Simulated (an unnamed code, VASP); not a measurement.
# Cross-check of PbCl2 (1T-PbCl2, 1 layer) between VASP and the unnamed code

Wanted: the spread between two codes on one cell, functional and k mesh. Of the first pair: The structure shown is the start of the unnamed-code relaxation below; VASP solves that cell, so the two are compared at the walk's first step.

Program: the unnamed code. Level of theory: plane waves, with VASP 6.6.1 beside it; PBE. Results are calculated unless marked as measured.

### 1. The starting structure

The cell holds 3 atoms: 2 Cl and 1 Pb. Cell: a = 3.375 Å, b = 3.375 Å, c = 19.894 Å, α = 90.0°, β = 90.0°, γ = 120.0°. Vacuum lies along c.

### 2. The unnamed code: relaxation, PBE

The unnamed code runs on its default PAW (the set named soft_2) files.

The two programs are compared at the cell with which this relaxation starts, whose forces are those of its first step.

File input.yaml:

```yaml
crystal:
  lattice:
    - [3.374642, 0.0, 0.0]
    - [-1.687321, 2.9225257007, 0.0]
    - [0.0, 0.0, 19.8943112875]
  atoms:
    - { symbol: Cl, position: [0.6666666667, 0.3333333333, 0.4272578164] }
    - { symbol: Pb, position: [0.0, 0.0, 0.5] }
    - { symbol: Cl, position: [0.3333333333, 0.6666666667, 0.5727421836] }
kpoints:
  mp_grid: { grid: [12, 12, 1] }
hamiltonian:
  xc: pbe
scf:
  occupations: { method: fermi_dirac, width: 0.05 }
  convergence: { dr2_threshold: 1.0e-08 }
efield:
  axis: 3
  dipole_correction: true
  ramp_position: 0.97
  ramp_width: 0.04
relax:
  f_tol: 0.01
  cell: { fix: [c, alpha, beta] }
output:
  write_potential: true
  write_density: true
  volumetric_format: npy
```

The run is started by

```sh
> dft run input.yaml --threads 4 --pin off --max-ram 8192MiB --backend cpu --events-out ev --progress --plain --runs-dir out
```

Numbers of over 12 decimals in the logs are rounded to 6 here.

Log:

```text
Warning: relax.cell: scf.convergence.dr2_threshold = 1e-8 eV is looser than the 3e-10 eV advised for a relaxation that steers and ends on the stress (1e-10 eV for each atom of the cell: 3). What an SCF threshold leaves in a stress goes as its square root, and in the free energy as the threshold itself, and one threshold admits the most on a small cell: [figures from the program's tests cut] Set scf.convergence.dr2_threshold to 3e-10 eV or tighter. The threshold is an SCF's pass mark: one that does not reach it within its budget of iterations ends unconverged, or closes short of it on a stop that the run arms, and scf.convergence.dr2_threshold's page says what that costs each kind of run
Engine: dft, aarch64-unknown-linux-gnu
Pseudopotentials: kind: paw
Pseudopotential: Cl, paw, valence charge 7, recommended cutoff 420 eV (normal), Cl.paw
Pseudopotential: Pb, paw, valence charge 14, recommended cutoff 420 eV (normal), Pb.paw
Functional definition: PBE
  parameter kappa = 0.804
  parameter beta = 0.066725
  exchange = pbe_x(kappa = kappa, mu = beta*pi^2/3)
  correlation = pbe_c(beta = beta)
Crystal: 3 atoms, lattice volume = 196.207 Å³
Basis set: ecut = 420 eV, 3859 PW (Γ), exchange–correlation on 48×48×270 points (8 copies of the dense FFT grid, shifted against one another)
Bands: 18, of which v1, the nominal top of the filled ones, is band 14 counted from 1 (13 counted from 0)
Symmetry: 6 space group operations
k-points: 19 of 144 (time reversal used)
Non-local potential: Cl, projectors of the file, l = 0: 2, l = 1: 2, l = 2: 2
Non-local potential: Pb, projectors of the file, l = 0: 2, l = 1: 2, l = 2: 2, l = 3: 2
PAW form: soft (Blöchl's): semilocal exchange-correlation on the pseudo side does not see the compensation charge
PAW one-centre angular grid: Cl, 110 points (default); XC on 64 Gauss nodes
PAW one-centre angular grid: Pb, 590 points (default); XC on 64 Gauss nodes
Initial density: superposition of atomic densities (neutral atoms: chi_scale 0, normalization atom), corrected by the library's trained network
Initial wavefunctions: pseudopotential atomic-orbital guess
Functional: x = pbe(κ = 0.804, μ = 0.219515), c = pbe(β = 0.066725)
SCF iter   1: F=—  HF=-14063.054318 eV  |F-HF|=—  |Δ(HF+E_count)|=         —  Δρ=3.01e-3  dr2=2.19e-2  ethr=1.77e-3  p=-0.000 e·Å  D=-3.51e-5 V/Å  ΔV_dip=0.00 eV  dr2_dipole=8.22e-8  V_vac-E_F(+/−)=3.75/3.75 eV  ⟨swp⟩=11.8  Hψ=2920  notcnv=0
efield: sawtooth ramp at fractional position 0.9700 (set: `efield.ramp_position`, or a place that a band, a saddle search or an elastic batch's reference lends), width 0.0400; the density the first Hamiltonian is built on has a dipole p = -0.000 e·Å; the dipole correction subtracts the counter field D = -3.51e-5 V/Å, which shifts the + side's vacuum level by +0.00 eV against the − side's; the planar-averaged density in the ramp window peaks in size at 8.4e-6 e/Å³
preconditioner: auto → none  [insulator: Δε(μ)=1.954 eV  Ē_g=16.015 eV  σ=0.050 eV  W_gap=1.00  n_scr=12 (ndim 8)  ℏωp=14.0 eV  f_vac=0.682  D(μ)=0.00/eV (n_scr^D=0)  ε∞_Penn≈1.8]
SCF iter   2: F=—  HF=-14063.050288 eV  |F-HF|=—  |Δ(HF+E_count)|=   4.03e-3  Δρ=2.04e-3  dr2=6.80e-3  ethr=7.81e-5  p=0.000 e·Å  D=1.60e-4 V/Å  ΔV_dip=-0.00 eV  dr2_dipole=1.03e-6  V_vac-E_F(+/−)=3.52/3.52 eV  ⟨swp⟩=3.2  Hψ=935  notcnv=0
SCF iter   3: F=—  HF=-14063.050681 eV  |F-HF|=—  |Δ(HF+E_count)|=   3.94e-4  Δρ=8.95e-4  dr2=2.24e-3  ethr=2.43e-5  p=-0.001 e·Å  D=-5.62e-4 V/Å  ΔV_dip=0.01 eV  dr2_dipole=1.06e-5  V_vac-E_F(+/−)=3.57/3.56 eV  ⟨swp⟩=2.7  Hψ=653  notcnv=0
SCF iter   4: F=—  HF=-14063.050657 eV  |F-HF|=—  |Δ(HF+E_count)|=   2.42e-5  Δρ=2.41e-4  dr2=6.50e-4  ethr=8.01e-6  p=0.002 e·Å  D=1.82e-3 V/Å  ΔV_dip=-0.04 eV  dr2_dipole=1.12e-4  V_vac-E_F(+/−)=3.47/3.50 eV  ⟨swp⟩=2.1  Hψ=515  notcnv=0
SCF iter   5: F=—  HF=-14063.050771 eV  |F-HF|=—  |Δ(HF+E_count)|=   1.14e-4  Δρ=2.79e-4  dr2=1.29e-3  ethr=2.32e-6  p=-0.003 e·Å  D=-3.01e-3 V/Å  ΔV_dip=0.06 eV  dr2_dipole=3.11e-4  V_vac-E_F(+/−)=3.52/3.46 eV  ⟨swp⟩=2.8  Hψ=681  notcnv=0
SCF iter   6: F=—  HF=-14063.050612 eV  |F-HF|=—  |Δ(HF+E_count)|=   1.59e-4  Δρ=1.26e-4  dr2=2.42e-4  ethr=2.32e-6  p=-0.001 e·Å  D=-1.27e-3 V/Å  ΔV_dip=0.03 eV  dr2_dipole=5.79e-5  V_vac-E_F(+/−)=3.51/3.48 eV  ⟨swp⟩=1.7  Hψ=357  notcnv=0
SCF iter   7: F=—  HF=-14063.050584 eV  |F-HF|=—  |Δ(HF+E_count)|=   2.77e-5  Δρ=2.56e-5  dr2=9.05e-6  ethr=8.65e-7  p=-0.000 e·Å  D=-2.66e-4 V/Å  ΔV_dip=0.01 eV  dr2_dipole=2.21e-6  V_vac-E_F(+/−)=3.50/3.50 eV  ⟨swp⟩=2.1  Hψ=406  notcnv=0
[...]
SCF iter   6: F=—  HF=-14068.846432 eV  |F-HF|=—  |Δ(HF+E_count)|=   5.14e-7  Δρ=2.29e-6  dr2=3.58e-8  ethr=2.35e-9  p=0.000 e·Å  D=7.73e-6 V/Å  ΔV_dip=-0.00 eV  dr2_dipole=5.59e-9  V_vac-E_F(+/−)=5.77/5.77 eV  ⟨swp⟩=2.1  Hψ=551  notcnv=0
SCF iter   7: F=—  HF=-14068.846432 eV  |F-HF|=—  |Δ(HF+E_count)|=   1.20e-8  Δρ=1.76e-6  dr2=3.58e-8  ethr=3.57e-11  p=-0.000 e·Å  D=-2.01e-5 V/Å  ΔV_dip=0.00 eV  dr2_dipole=6.37e-9  V_vac-E_F(+/−)=5.77/5.77 eV  ⟨swp⟩=9.0  Hψ=2333  notcnv=0
SCF iter   8: F=-14068.846432 eV  HF=-14068.846432 eV  |F-HF|=1.26e-10  |Δ(HF+E_count)|=   2.70e-9  Δρ=1.85e-7  dr2=9.37e-11  ethr=3.57e-11  p=-0.000 e·Å  D=-5.50e-6 V/Å  ΔV_dip=0.00 eV  dr2_dipole=2.13e-12  V_vac-E_F(+/−)=5.77/5.77 eV  ⟨swp⟩=6.1  Hψ=2212  notcnv=0
SCF 12 converged in 8 iterations: F = -14068.846432 eV  dr2 = 9.37e-11
relax step  12: F+E_penalty+E_count = -14068.84643246 eV  Δ(F+E_penalty+E_count) = -1.624e-2 eV  max|allowed force component| = 6.653e-3 eV/Å  Δτ_max = 0.0688 Å  P = +0.004 GPa  Ω = 331.650 Å³  energy of the carried Pulay correction = -6.787e-4 eV  fix = [c, alpha, beta]  reactions: c -0.008 GPa  (8 SCF iters, accepted)
iter 1 solved again at ethr=3.03e-7 eV; its pass at ethr=3.10e-3 eV (dr2=8.49e-5 eV) is discarded
SCF iter   1: F=—  HF=-14068.846861 eV  |F-HF|=—  |Δ(HF+E_count)|=         —  Δρ=5.36e-5  dr2=1.74e-6  ethr=3.03e-7  p=-0.000 e·Å  D=-5.50e-6 V/Å  ΔV_dip=0.00 eV  dr2_dipole=2.87e-12  V_vac-E_F(+/−)=5.77/5.77 eV  ⟨swp⟩=3.5  Hψ=3321  notcnv=0
efield: sawtooth ramp at fractional position 0.9700 (set: `efield.ramp_position`, or a place that a band, a saddle search or an elastic batch's reference lends), width 0.0400; the density the first Hamiltonian is built on has a dipole p = -0.000 e·Å; the dipole correction subtracts the counter field D = -5.50e-6 V/Å, which shifts the + side's vacuum level by +0.00 eV against the − side's; the planar-averaged density in the ramp window peaks in size at 1.4e-7 e/Å³
preconditioner: auto → Resta (q_TF=auto, 1.807 Å⁻¹)  ε∞=1.6  [insulator: Δε(μ)=3.079 eV  Ē_g=14.019 eV  σ=0.050 eV  W_gap=1.00  n_scr=40 (ndim 8)  ℏωp=10.8 eV  f_vac=0.695  D(μ)=0.00/eV (n_scr^D=0)  ε∞_Penn≈1.6  vacuum switching on, ρ_ref=1.4e-2 e/Å³]
SCF iter   2: F=—  HF=-14068.847023 eV  |F-HF|=—  |Δ(HF+E_count)|=   1.62e-4  Δρ=2.55e-5  dr2=3.21e-7  ethr=6.20e-9  p=-0.000 e·Å  D=-6.09e-6 V/Å  ΔV_dip=0.00 eV  dr2_dipole=2.47e-12  V_vac-E_F(+/−)=5.77/5.77 eV  ⟨swp⟩=2.0  Hψ=569  notcnv=0
SCF iter   3: F=—  HF=-14068.847056 eV  |F-HF|=—  |Δ(HF+E_count)|=   3.35e-5  Δρ=4.37e-6  dr2=1.47e-8  ethr=1.15e-9  p=-0.000 e·Å  D=-4.89e-6 V/Å  ΔV_dip=0.00 eV  dr2_dipole=2.43e-11  V_vac-E_F(+/−)=5.77/5.77 eV  ⟨swp⟩=2.9  Hψ=592  notcnv=0
SCF iter   4: F=-14068.847058 eV  HF=-14068.847058 eV  |F-HF|=4.19e-8  |Δ(HF+E_count)|=   2.26e-6  Δρ=8.33e-7  dr2=3.27e-9  ethr=3.57e-11  p=-0.000 e·Å  D=-7.45e-6 V/Å  ΔV_dip=0.00 eV  dr2_dipole=8.88e-11  V_vac-E_F(+/−)=5.77/5.77 eV  ⟨swp⟩=12.5  Hψ=2652  notcnv=0
SCF 13 converged in 4 iterations: F = -14068.847058 eV  dr2 = 3.27e-9
relax step  13: F+E_penalty+E_count = -14068.84705835 eV  Δ(F+E_penalty+E_count) = -6.259e-4 eV  max|allowed force component| = 6.738e-3 eV/Å  Δτ_max = 0.0000 Å  P = +0.004 GPa  Ω = 331.650 Å³  fix = [c, alpha, beta]  reactions: c -0.010 GPa  stress off target by 1.01e-2 GPa on what of the cell is left free  SCF on the basis re-selected at this cell (its energy is not comparable with the rows above)  (4 SCF iters)
basis re-selected at this cell: Δ(F+E_penalty+E_count) = -6.259e-4 eV, ΔP = -0.001 GPa vs the last step (what re-selecting the basis moved, of the pressure what is left beyond the Pulay correction that the steps carried, after the strain that the cell walked since its last selection, with what the two solves' SCF thresholds leave and, on support functions, any second-order correction that the steps lacked; it is no m [...]
WARN: The output density's exchange-correlation potential varies sharply where the density is thin. Do not read a vacuum level from v_tot or v_xc, or from such a field of the output density. On a cell that repeats whose density bears no net charge and no dipole along the vacuum's axis use v_es (v_loc + v_h of the components); under efield.dipole_correction with no amplitude use v_es + v_field, which holds any externa [...]
SCF converged after 4 iterations
Free energy (F): -14068.847058 eV
Harris-Foulkes:  -14068.847058 eV  (|F-HF|=4.19e-8)
Internal energy: -14068.847058 eV  (E = F + TS)
E sigma→0 (E₀):  -14068.847058 eV
Fermi energy:    -2.879893 eV
Dipole field:    D = 0.000002 V/Å  (p = 0.000004 e·Å, saw-weighted, corrected)
Work function:   Φ+ = 5.7652 eV   Φ− = 5.7652 eV
Levels:          The Fermi level and band energies are counted from a zero that moves with the ramp; work functions are not
--- Per-component energies (eV) ---
  E_band       = -361.651874
  E_kinetic    = 606.388717
  E_local      = -10638.314044  (includes V_loc(G=0)·N_el)
  E_nonlocal   = 406.937656
  E_hartree    = 4980.476533
  E_xc         = -434.942911
  E_vxc        = -375.877998  (∫ρ·V_xc dr)
  E_paw        = -11720.214501  (= ΣΔE_a)
  E_vpaw       = -321.738409  (= ΣTr[D̂ρ^β])
  E_aug_tail   = 0.000227  (compensation charges beyond the density's cutoff)
  E_efield     = 0.000000  (sawtooth field / dipole correction)
  E_vefield    = -0.000013  (∫n·V_field dr)
  E_ewald      = 2730.821263
  E_smearing   = -0.000000  (= −TS)
  E_closure    = -0.000000  (closes the sum)
  Σ components = -14068.847058   (vs F -14068.847058, Δ=0.00e0)
--- Forces (eV/Å), atoms counted from 1 ---
  atom   1  Cl     0.00000000     0.00000000     0.00660537
  atom   2  Pb     0.00000000    -0.00000000     0.00013323
  atom   3  Cl     0.00000000    -0.00000000    -0.00673801
  max |Σ_I F_I| component: 5.99e-7 eV/Å
--- Stress (GPa, compression-positive) ---
        0.010102       0.000000       0.000000
        0.000000       0.010102       0.000000
        0.000000       0.000000      -0.009651
  P = ⅓ Tr σ = 0.0035 GPa (0.035 kbar)
--- Band table (eV; the first three rows and the last of 19) ---
  k-point 0: bands = [... 10 lower, -5.6782, -5.6782, -5.4764, -5.0676, -1.3967, 0.3488, 0.3488, 2.2736]
  k-point 1: bands = [... 10 lower, -5.7291, -5.6371, -5.4701, -4.9664, -1.2450, 0.2388, 0.4097, 2.4074]
  k-point 2: bands = [... 10 lower, -5.8596, -5.5916, -5.4633, -4.8010, -0.9037, 0.1144, 0.5684, 2.6902]
  k-point 18: bands = [... 10 lower, -6.5333, -5.5001, -5.5000, -4.4761, 0.6468, 0.6468, 0.7706, 4.1682]
--- Relaxed structure (11 steps of the walk, 11 accepted, 2 SCFs on fresh bases) ---
  F+E_penalty+E_count = -14068.84705835 eV   max|allowed force component| = 6.738e-3 eV/Å   (the final SCF, on the basis selected at the relaxed cell)
  cell:  # Å, volume = 331.6504 Å³
    - [4.387433, 0, 0]
    - [-2.193717, 3.799628, 0]
    - [0, 0, 19.8943112875]
  atoms:
    - { symbol: Cl, position: [0.666667, 0.333333, 0.424830] }
    - { symbol: Pb, position: [0, 0, 0.499999] }
    - { symbol: Cl, position: [0.333333, 0.666667, 0.575171] }
```

It took 26 s on 4 threads of Arm Neoverse V2, shared host; peak memory 0.57 GiB.

(Part 1 of 2 ends here.)

[Lines on the potential files, build, host, timing and source positions are cut from VASP's logs without a mark.]

[Logs are printed without paths, hosts, clocks, repeated set-up lines and the standing remarks that a program may print on its own settings, such as how far it seeks lower states.]

[Hosts, paths, dates, database ids (printed as entryN), source tags and the programs' standing remarks are cut or masked in the printed files.]

[VASP runs that did not converge can be left out without a line of their own.]
